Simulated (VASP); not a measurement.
# Li2Ge (a cell with a defect) in VASP: further runs, part 2 of 2

VASP 6.6.1. Earlier steps stand in the parts before.

**4. Single point, PBE**

Input file INCAR:

```
SYSTEM = Li2Ge
ALGO = Normal
EDIFF = 1E-6
ENCUT = 520
GGA = PE
ISIF = 2
ISMEAR = 0
LASPH = .True.
LCHARG = .False.
LREAL = .False.
LWAVE = .False.
NBANDS = 29
NELM = 100
PREC = Accurate
SIGMA = 0.1
```

Input file KPOINTS:

```
k-points
0
Gamma
  4 4 3
  0 0 0
```

Input file POSCAR:

```
Li2Ge
1.0
    4.2825860000      0.0173410000      0.0286310000
   -2.1262750000      3.8228710000      0.0057010000
   -2.0970890000      1.3001530000      6.0334390000
Ge Li
2 4
Direct
    0.4322735386      0.6119759985      0.2423565899
    0.2375732612      0.6885327829      0.7963872204
    0.8494831650      0.0294556604      0.4921812454
    0.6543487629      0.2889073566      0.0237321169
    0.9944117748     -0.0697266908     -0.0149258974
    0.4954133410      0.3684555362      0.6373088807
```

Potentials or basis: VASP PAW PBE potentials, release 64 (Ge_d, Li_sv).

Command:

```sh
cat potpaw_PBE.64/Ge_d/POTCAR potpaw_PBE.64/Li_sv/POTCAR > POTCAR
mpirun -np 1 vasp_std > vasp.out
```

OUTCAR:

```text
SYSTEM = Li2Ge
   EDIFF = 1E-6
   ENCUT = 520
   GGA = PE
   ISIF = 2
   ISMEAR = 0
   LASPH = .True.
   LREAL = .False.
   NELM = 100
   PREC = Accurate

 ion  position               nearest neighbor table
   1  0.432  0.612  0.242-   6 2.42   3 2.48   4 2.65   5 2.69   2 2.71
   2  0.238  0.689  0.796-   5 2.54   6 2.58   3 2.70   1 2.71   6 2.73
   3  0.849  0.029  0.492-   6 2.46   1 2.48   6 2.53   2 2.70
   4  0.654  0.289  0.024-   6 2.34   5 2.42   5 2.46   1 2.65
   5  0.994  0.930  0.985-   4 2.42   4 2.46   2 2.54   1 2.69
   6  0.495  0.368  0.637-   4 2.34   1 2.42   3 2.46   3 2.53   2 2.58   2 2.73

  LATTYP: Found a triclinic cell.
 ALAT       =     4.3744051664
 B/A-ratio  =     1.7934431058
 C/A-ratio  =     1.0068398870
 COS(alpha) =     0.0033493501
 COS(beta)  =     0.5240195676
 COS(gamma) =     0.5452258774

  Lattice vectors:

 A1 = (   2.1262750000,  -3.8228710000,  -0.0057010000)
 A2 = (   4.3117720000,  -2.5053770000,   6.0563690000)
 A3 = (  -2.1563110000,  -3.8402120000,  -0.0343320000)

Analysis of symmetry for initial positions (statically):
=====================================================================
 Subroutine PRICEL returns:
 Original cell was already a primitive cell.

 Routine SETGRP: Setting up the symmetry group for a
 triclinic supercell.

 Subroutine GETGRP returns: Found  1 space group operations
 (whereof  1 operations were pure point group operations)
 out of a pool of  2 trial point group operations.

The static configuration has the point symmetry C_1 .

Analysis of symmetry for dynamics (positions and initial velocities):
=====================================================================
 Subroutine PRICEL returns:
 Original cell was already a primitive cell.

 Routine SETGRP: Setting up the symmetry group for a
 triclinic supercell.

 Subroutine GETGRP returns: Found  1 space group operations
 (whereof  1 operations were pure point group operations)
 out of a pool of  2 trial point group operations.

The dynamic configuration has the point symmetry C_1 .

 Subroutine INISYM returns: Found  1 space group operations
 (whereof  1 operations are pure point group operations),
 and found     1 'primitive' translations

----------------------------------------------------------------------------------------

                                     Primitive cell

  volume of cell :      99.1190

  direct lattice vectors                    reciprocal lattice vectors
     4.282586000  0.017341000  0.028631000     0.232625918  0.129307155  0.052991034
    -2.126275000  3.822871000  0.005701000    -0.000680003  0.261289610 -0.056541965
    -2.097089000  1.300153000  6.033439000    -0.001103257 -0.000860505  0.165544917

  length of vectors
     4.282716812  4.374405166  6.518478831     0.271372820  0.267338206  0.165550830

  position of ions in fractional coordinates (direct lattice)
     0.432273539  0.611975999  0.242356590
     0.237573261  0.688532783  0.796387220
     0.849483165  0.029455660  0.492181245
[... 35 lines left out ...]
 ===========================================

 Found     26 irreducible k-points:

 Following reciprocal coordinates:
            Coordinates               Weight
  0.000000  0.000000  0.000000      1.000000
  0.250000  0.000000  0.000000      2.000000
  0.500000  0.000000  0.000000      1.000000
  0.000000  0.250000 -0.000000      2.000000
  0.250000  0.250000 -0.000000      2.000000
  0.500000  0.250000 -0.000000      2.000000
[... 16 lines left out ...]
  0.000000 -0.250000  0.333333      2.000000
  0.250000 -0.250000  0.333333      2.000000
 [... further k-points ...]
   k-points           NKPTS =     26   k-points in BZ     NKDIM =     26   number of bands    NBANDS=     29
   number of dos      NEDOS =    301   number of ions     NIONS =      6
   total plane-waves  NPLWV =  55296
   dimension x,y,z NGX =    32 NGY =   36 NGZ =   48
   dimension x,y,z NGXF=    64 NGYF=   72 NGZF=   96
   ions per type =               2   4
   NGX,Y,Z   is equivalent  to a cutoff of  12.42, 13.68, 12.24 a.u.
   NGXF,Y,Z  is equivalent  to a cutoff of  24.84, 27.36, 24.48 a.u.
 SYSTEM =  Li2Ge
   PREC   = accura    normal or accurate (medium, high low for compatibility)
   ISTART =      0    job   : 0-new  1-cont  2-samecut
   ICHARG =      2    charge: 1-file 2-atom 10-const
   ISPIN  =      1    spin polarized calculation?
   LNONCOLLINEAR =      F non collinear calculations
   LSORBIT =      F    spin-orbit coupling
   LASPH  =      T    aspherical Exc in radial PAW
   ENCUT  =  520.0 eV  38.22 Ry    6.18 a.u.   7.96  8.13 12.12*2*pi/ulx,y,z
   NELM   =    100;   NELMIN=  2; NELMDL= -5     # of ELM steps
   EDIFF  = 0.1E-05   stopping-criterion for ELM
   LREAL  =      F    real-space projection
   EDIFFG = 0.1E-04   stopping-criterion for IOM
   NSW    =      0    number of steps for IOM
   IBRION =     -1    ionic relax: 0-MD 1-quasi-New 2-CG
   NFREE  =      0    steps in history (QN), initial steepest desc. (CG)
   ISIF   =      2    stress and relaxation
   ISYM   =      2    0-nonsym 1-usesym 2-fastsym
   POTIM  = 0.5000    time-step for ionic-motion
   TEBEG  =    0.0;   TEEND  =   0.0 temperature during run
   PSTRESS=    0.0 pullay stress
   NELECT =      40.0000    total number of electrons
   NUPDOWN=      -1.0000    fix difference up-down
   EMIN   =  10.00;   EMAX   =-10.00  energy-range for DOS
   EFERMI =   0.00;   METHOD = LEGACY
   ISMEAR =     0;   SIGMA  =   0.10  broadening in eV -4-tet -1-fermi 0-gaus
   EFERMI_NEDOS =   21; number of points for ismear=-14 and -15
   IALGO  =     38    algorithm
   IMIX   =      4    mixing-type and parameters
     AMIX     =   0.40;   BMIX     =  1.00
     AMIX_MAG =   1.60;   BMIX_MAG =  1.00
  volume/ion in A,a.u.               =      16.52       111.48
  Fermi-wavevector in a.u.,A,eV,Ry     =   1.209788  2.286167 19.913304  1.463587
  Thomas-Fermi vector in A             =   2.345354
   LORBIT       =      0    0 simple, 1 ext, 2 COOP (PROOUT), +10 PAW based schemes
   GGA     = PE    functional components
   LHFCALC =     F    Hartree Fock is set to
   AEXX    =    0.0000 exact exchange contribution
   IVDW    =     0    specifies the selected vdW correction
   LEPSILON=     F    determine dielectric tensor
   LRPA    =     F    only Hartree local field effects (RPA)
 non-spin polarized calculation
 Gauss-broadening in eV      SIGMA  =   0.10
  energy-cutoff  :      520.00
  volume of cell :       99.12
 maximum number of plane-waves:      2682
   NGX = 15   NGY = 17   NGZ = 25

 number of electron      40.0000008 magnetization

 Free energy of the ion-electron system (eV)
  ---------------------------------------------------
  ext. energy  EPLUGINS =         0.00000000
  ---------------------------------------------------
  free energy    TOTEN  =       -17.72761549 eV

  energy without entropy =      -17.71073861  energy(sigma->0) =      -17.71917705

 E-fermi :   2.8442     XC(G=0):  -9.0051

 val. band max:        2.8439317177   @ k =  -0.2500  -0.2500   0.3333
 cond. band min:       2.8595411597   @ k =   0.2500  -0.2500   0.3333
 fundamental gap:      0.0156094421
 Fermi energy:         2.8441748714

 k-point     1 :       0.0000    0.0000    0.0000
  band No.  band energies     occupation
      1     -43.3924      2.00000
      2     -43.0324      2.00000
      3     -42.9625      2.00000
      4     -42.9371      2.00000
      5     -21.0498      2.00000
      6     -21.0389      2.00000
[... 757 lines left out ...]
     28       9.1292      0.00000
     29      10.2004      0.00000

 [... further k-points ...]

------------------------ aborting loop because EDIFF is reached ----------------------------------------

  FORCE on cell =-STRESS in cart. coord.  units (eV):
  Direction    XX          YY          ZZ          XY          YZ          ZX
  --------------------------------------------------------------------------------------
  -------------------------------------------------------------------------------------
  Total       -0.2782860      1.4243046      0.0332839      0.4677108     -0.5111931      0.0839917
  in kB       -4.4982645     23.0227168      0.5380065      7.5601615     -8.2630172      1.3576571
  external PRESSURE =       6.3541529 kB  Pullay stress =       0.0000000 kB

 VOLUME and BASIS-vectors are now :
 -----------------------------------------------------------------------------
  energy-cutoff  :      520.00
  volume of cell :       99.12
      direct lattice vectors                 reciprocal lattice vectors
     4.282586000  0.017341000  0.028631000     0.232625918  0.129307155  0.052991034
    -2.126275000  3.822871000  0.005701000    -0.000680003  0.261289610 -0.056541965
    -2.097089000  1.300153000  6.033439000    -0.001103257 -0.000860505  0.165544917

 POSITION                                       TOTAL-FORCE (eV/Angst)
 -----------------------------------------------------------------------------------
      0.04178      2.66210      1.47811        -0.089305     -0.888480     -1.488140
     -2.11668      3.67172      4.81568         0.611575     -0.281895      0.901445
      2.54321      0.76725      2.99404        -0.296699      0.488454     -0.017475
      2.13824      1.14666      0.16357         0.158277      0.063259      0.485065
      0.21485      4.85431      5.97716        -0.667665      0.547479     -0.006834
      0.00172      2.24575      3.86145         0.283818      0.071183      0.125939
 -----------------------------------------------------------------------------------
    total drift:                                0.000389      0.000018     -0.000230

  FREE ENERGIE OF THE ION-ELECTRON SYSTEM (eV)
  ---------------------------------------------------
  free  energy   TOTEN  =       -17.7276154930 eV

  energy  without entropy=      -17.7107386112  energy(sigma->0) =      -17.71917705
```

stdout:

```text
POSCAR found type information on POSCAR GeLi
 POSCAR found :  2 types and       6 ions
 scaLAPACK will be used
 LDA part: xc-table for (Slater+PW92), standard interpolation
 POSCAR, INCAR and KPOINTS ok, starting setup
 FFT: planning ... GRIDC
 FFT: planning ... GRID_SOFT
 FFT: planning ... GRID
 WAVECAR not read
 entering main loop
```

Run time: 39 s. Hardware: 1 thread of Intel Xeon 6975P-C (Granite Rapids), shared host; peak memory 0.24 GiB.

What came out:

```yaml
Free_energy: -17.7276 eV
Largest_force: 1.735 eV/Å
Band_gap_on_the_k_mesh: none (metal or under the smearing width)
```

Forces in eV/Å, atoms in the order of the input:
```
Ge  -0.089 -0.888 -1.488
Ge   0.612 -0.282  0.901
Li  -0.297  0.488 -0.017
Li   0.158  0.063  0.485
Li  -0.668  0.547 -0.007
Li   0.284  0.071  0.126
```

Levels at points of the mesh, in eV from the Fermi level:
```
           k point  band 18  band 19  band 20  band 21  band 22  band 23
(0.00, 0.00, 0.00)     0.14     0.35     1.24     1.68     2.74     3.27
(0.50, 0.00, 0.00)    -2.19    -1.32    -1.00     0.39     2.03     2.76
(0.00, 0.50, 0.00)    -2.52    -1.18    -0.80     0.52     2.46     3.16
(0.50, 0.50, 0.00)    -2.37    -1.59    -0.70     1.32     2.04     2.66
```

Caveat: the k mesh is coarse (spacing up to 0.43 Å⁻¹), so the values aren't converged; the cutoff is under 1.25 times the usual one of these potentials, so pressure, stress and relaxed cells hold a basis-set (Pulay) error.

**5. Molecular dynamics, PBE**

Input file INCAR:

```
PREC = Accurate
ENCUT = 520
EDIFF = 1E-5
ISMEAR = 0
SIGMA = 0.1
LREAL = False
LASPH = True
NELM = 100
ALGO = Fast
ISIF = 2
LWAVE = False
LCHARG = False
GGA = PE
IBRION = 0
NSW = 40
POTIM = 1.0
TEBEG = 1200.0
TEEND = 1200.0
ISYM = 0
NELMIN = 4
RANDOM_SEED = 551010 0 0
MDALGO = 3
LANGEVIN_GAMMA = 10 10
```

Input file KPOINTS:

```
regular mesh
0
Gamma
  4 4 3
```

Input file POSCAR:

```
Li2Ge
1.0
    4.2825860000      0.0173410000      0.0286310000
   -2.1262750000      3.8228710000      0.0057010000
   -2.0970890000      1.3001530000      6.0334390000
Ge Li
2 4
Direct
    0.3968930000      0.5501220000      0.2360560000
    0.2673610000      0.7119000000      0.8145220000
    0.8175210000      0.1715350000      0.5106790000
    0.7236610000      0.3510130000      0.1123530000
    0.9971540000      0.0152000000      0.0087520000
    0.5407430000      0.4385900000      0.6489210000
```

Command:

```sh
cat potpaw_PBE.64/Ge_d/POTCAR potpaw_PBE.64/Li_sv/POTCAR > POTCAR
mpirun -np 1 vasp_std > vasp.out
```

Wall time 19 min (1 thread of Intel Xeon 6975P-C (Granite Rapids), shared host); peak memory 0.32 GiB.

Step by step:
| step | potential energy change (eV) | largest force (eV/Å) | pressure (GPa) | volume (Å³) | temperature (K) |
| --- | --- | --- | --- | --- | --- |
| 1 | 0.0000 | 1.0756 | 0.58 | 99.12 | 1412 |
| 2 | -0.0088 | 1.0686 | 0.85 | 99.12 | 1331 |
| 3 | -0.0212 | 1.0529 | 0.67 | 99.12 | 1274 |
| 4 | -0.0339 | 1.0358 | 0.59 | 99.12 | 1273 |
| 5 | -0.0454 | 1.0082 | 0.51 | 99.12 | 1276 |
| 6 | -0.0553 | 0.9778 | 0.46 | 99.12 | 1258 |
| 7 | -0.0619 | 0.9444 | 0.40 | 99.12 | 1156 |
| 8 | -0.0667 | 0.9076 | 0.34 | 99.12 | 1072 |
| 9 | -0.0682 | 0.8715 | 0.29 | 99.12 | 1002 |
| 10 | -0.0684 | 0.8502 | 0.28 | 99.12 | 980 |
| 11 | -0.0667 | 0.8731 | 0.25 | 99.12 | 1012 |
| 12 | -0.0631 | 0.8966 | 0.21 | 99.12 | 1011 |
| 13 | -0.0580 | 0.9189 | 0.18 | 99.12 | 1043 |
| 14 | -0.0507 | 0.9400 | 0.20 | 99.12 | 1088 |
| 15 | -0.0401 | 0.9633 | 0.14 | 99.12 | 1139 |
| 16 | -0.0251 | 0.9843 | 0.13 | 99.12 | 1229 |
| 17 | -0.0060 | 1.0033 | 0.17 | 99.12 | 1256 |
| 18 | 0.0118 | 1.0181 | 0.14 | 99.12 | 1242 |
| 19 | 0.0365 | 1.0345 | 0.17 | 99.12 | 1151 |
| 20 | 0.0632 | 1.0510 | 0.18 | 99.12 | 1071 |
| 21 | 0.0916 | 1.0664 | 0.28 | 99.12 | 1020 |
| 22 | 0.1195 | 1.0811 | 0.30 | 99.12 | 995 |
| 23 | 0.1501 | 1.1437 | 0.36 | 99.12 | 1080 |
| 24 | 0.1876 | 1.2192 | 0.42 | 99.12 | 1180 |
| 25 | 0.2244 | 1.2901 | 0.51 | 99.12 | 1220 |
| 26 | 0.2596 | 1.3509 | 0.59 | 99.12 | 1183 |
| 27 | 0.2916 | 1.3987 | 0.65 | 99.12 | 1123 |
| 28 | 0.3212 | 1.4321 | 0.71 | 99.12 | 1045 |
| 29 | 0.3484 | 1.4597 | 0.78 | 99.12 | 990 |
| 30 | 0.3723 | 1.4780 | 0.82 | 99.12 | 972 |
| 31 | 0.4006 | 1.5031 | 0.89 | 99.12 | 975 |
| 32 | 0.4340 | 1.5357 | 0.96 | 99.12 | 980 |
| 33 | 0.4642 | 1.5667 | 1.00 | 99.12 | 918 |
| 34 | 0.4873 | 1.5863 | 1.07 | 99.12 | 844 |
| 35 | 0.5080 | 1.6041 | 1.11 | 99.12 | 827 |
| 36 | 0.5192 | 1.5959 | 1.14 | 99.12 | 796 |
| 37 | 0.5208 | 1.5669 | 1.16 | 99.12 | 815 |
| 38 | 0.5235 | 1.5310 | 1.17 | 99.12 | 867 |
| 39 | 0.5196 | 1.4898 | 1.16 | 99.12 | 927 |
| 40 | 0.5147 | 1.4768 | 1.17 | 99.12 | 981 |

Caveat: the k mesh is coarse (spacing up to 0.43 Å⁻¹), so the values aren't converged; the cutoff is under 1.25 times the usual one of these potentials, so pressure, stress and relaxed cells hold a basis-set (Pulay) error.
